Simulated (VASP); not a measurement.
Calculation: PBEsol GGA, VASP's PBE PAW potentials (set 64) (plane waves; VASP).

VASP input:

### INCAR
```
! general
SYSTEM =LaMgNi4
PREC   =Accurate
ENCUT  =300
LREAL  =.False.
LASPH  =.True.

! electronic loop
EDIFF  =1E-6
NELM   =100
ALGO   =Normal
LMAXMIX=6

! smearing
ISMEAR =-1
SIGMA  =0.1

! functional
GGA    =PS

! spin
ISPIN  =2

! ions
ISIF   =2

! output
LWAVE  =.False.
LCHARG =.False.
LORBIT =11
```

### KPOINTS
```
Regular mesh
0
gamma
 6 6 6
0 0 0
```

File POSCAR:
```
LaMgNi4
1
    0.0000000000     3.5366850000     3.5366850000
    3.5366850000     0.0000000000     3.5366850000
    3.5366850000     3.5366850000     0.0000000000
La Mg Ni
1 1 4
Direct
  0.0000000000   0.0000000000   0.0000000000
  0.2500000000   0.2500000000   0.2500000000
  0.6232200000   0.6232200000   0.6232200000
  0.1303400000   0.6232200000   0.6232200000
  0.6232200000   0.6232200000   0.1303400000
  0.6232200000   0.1303400000   0.6232200000
```

POTCAR, in this order: La Mg Ni (PBE.64 set). Program: vasp_std. The INCAR's line for the spin-polarised start is left out here.

The resulting files:

### OSZICAR
```
       N       E                     dE             d eps       ncg     rms          rms(c)
DAV:   1     0.310596359418E+03    0.31060E+03   -0.14600E+04  2264   0.146E+03
DAV:   2     0.451330344624E+01   -0.30608E+03   -0.29152E+03  2448   0.306E+02
DAV:   3    -0.367583601525E+02   -0.41272E+02   -0.37564E+02  2779   0.125E+02
DAV:   4    -0.419885325564E+02   -0.52302E+01   -0.49110E+01  4249   0.422E+01
DAV:   5    -0.422109335925E+02   -0.22240E+00   -0.21967E+00  3421   0.864E+00    0.368E+01
DAV:   6    -0.724004527169E+02   -0.30190E+02   -0.63159E+02  3929   0.378E+02    0.686E+01
DAV:   7    -0.418036073823E+02    0.30597E+02   -0.17979E+02  3501   0.176E+02    0.210E+01
DAV:   8    -0.347053834278E+02    0.70982E+01   -0.23717E+01  3541   0.454E+01    0.793E+00
DAV:   9    -0.342114451021E+02    0.49394E+00   -0.37368E+00  3871   0.116E+01    0.543E+00
DAV:  10    -0.334873979826E+02    0.72405E+00   -0.30772E+00  3962   0.150E+01    0.160E+00
DAV:  11    -0.336087640186E+02   -0.12137E+00   -0.11551E+00  3911   0.685E+00    0.150E+00
DAV:  12    -0.335574468046E+02    0.51317E-01   -0.19241E-01  4048   0.435E+00    0.561E-01
DAV:  13    -0.335588699849E+02   -0.14232E-02   -0.52225E-02  3768   0.169E+00    0.290E-01
DAV:  14    -0.335595328068E+02   -0.66282E-03   -0.10460E-02  3986   0.108E+00    0.249E-01
DAV:  15    -0.335598376505E+02   -0.30484E-03   -0.18595E-03  3517   0.278E-01    0.188E-01
DAV:  16    -0.335589890102E+02    0.84864E-03   -0.23962E-03  3824   0.469E-01    0.610E-02
DAV:  17    -0.335589617789E+02    0.27231E-04   -0.62274E-04  3744   0.182E-01    0.276E-02
DAV:  18    -0.335589659539E+02   -0.41750E-05   -0.53552E-05  3896   0.478E-02    0.189E-02
DAV:  19    -0.335589643801E+02    0.15737E-05   -0.12826E-05  3704   0.292E-02    0.738E-03
DAV:  20    -0.335589640842E+02    0.29595E-06   -0.21497E-06  2408   0.136E-02
   1 F= -.33558964E+02 E0= -.33474324E+02  d E =-.169280E+00  mag=     0.0004
```

**OUTCAR**
```
------------------------ aborting loop because EDIFF is reached ----------------------------------------
  FORCE on cell =-STRESS in cart. coord.  units (eV):
  Direction    XX          YY          ZZ          XY          YZ          ZX
  --------------------------------------------------------------------------------------
  Total       -1.2889162     -1.2889162     -1.2889162      0.0000000      0.0000000      0.0000000
  in kB      -23.3408213    -23.3408213    -23.3408213      0.0000000      0.0000000      0.0000000
  external PRESSURE =     -23.3408213 kB  Pullay stress =       0.0000000 kB
  volume of cell :       88.47
      direct lattice vectors                 reciprocal lattice vectors
     0.000000000  3.536685000  3.536685000    -0.141375327  0.141375327  0.141375327
     3.536685000  0.000000000  3.536685000     0.141375327 -0.141375327  0.141375327
     3.536685000  3.536685000  0.000000000     0.141375327  0.141375327 -0.141375327
 POSITION                                       TOTAL-FORCE (eV/Angst)
 -----------------------------------------------------------------------------------
      0.00000      0.00000      0.00000        -0.000000     -0.000000     -0.000000
      1.76834      1.76834      1.76834        -0.000000     -0.000000     -0.000000
      4.40827      4.40827      4.40827         0.023017      0.023017      0.023017
      4.40827      2.66510      2.66510         0.023017     -0.023017     -0.023017
      2.66510      2.66510      4.40827        -0.023017     -0.023017      0.023017
      2.66510      4.40827      2.66510        -0.023017      0.023017     -0.023017
 -----------------------------------------------------------------------------------
    total drift:                                0.000002      0.000002     -0.000000
  FREE ENERGIE OF THE ION-ELECTRON SYSTEM (eV)
  ---------------------------------------------------
  free  energy   TOTEN  =       -33.5589640842 eV

  energy  without entropy=      -33.3896838836  energy(sigma->0) =      -33.47432398

 total charge

# of ion       s       p       d       f       tot
--------------------------------------------------
    1        2.078   5.569   0.991   0.202   8.840
    2        0.222   0.139   0.027   0.000   0.388
    3        0.526   0.413   8.341   0.000   9.281
    4        0.526   0.413   8.341   0.000   9.281
    5        0.526   0.413   8.341   0.000   9.281
    6        0.526   0.413   8.341   0.000   9.281
--------------------------------------------------
tot          4.405   7.360  34.383   0.202  46.350

 magnetization (x)

# of ion       s       p       d       f       tot
--------------------------------------------------
    1        0.000  -0.000  -0.000   0.000   0.000
    2        0.000  -0.000  -0.000   0.000  -0.000
    3       -0.000  -0.000   0.000   0.000   0.000
    4       -0.000  -0.000   0.000   0.000   0.000
    5       -0.000  -0.000   0.000   0.000   0.000
    6       -0.000  -0.000   0.000   0.000   0.000
--------------------------------------------------
tot          0.000  -0.000   0.000   0.000   0.000
```
(Selected blocks of OUTCAR.)

At this cut-off the stress carries a Pulay error, which pulls relaxed volumes low. The run has a spin-polarised start.

The structure comes from a computed database's LaMgNi4 entry; how it stands against other phases isn't given here. The cell was not relaxed at this level.
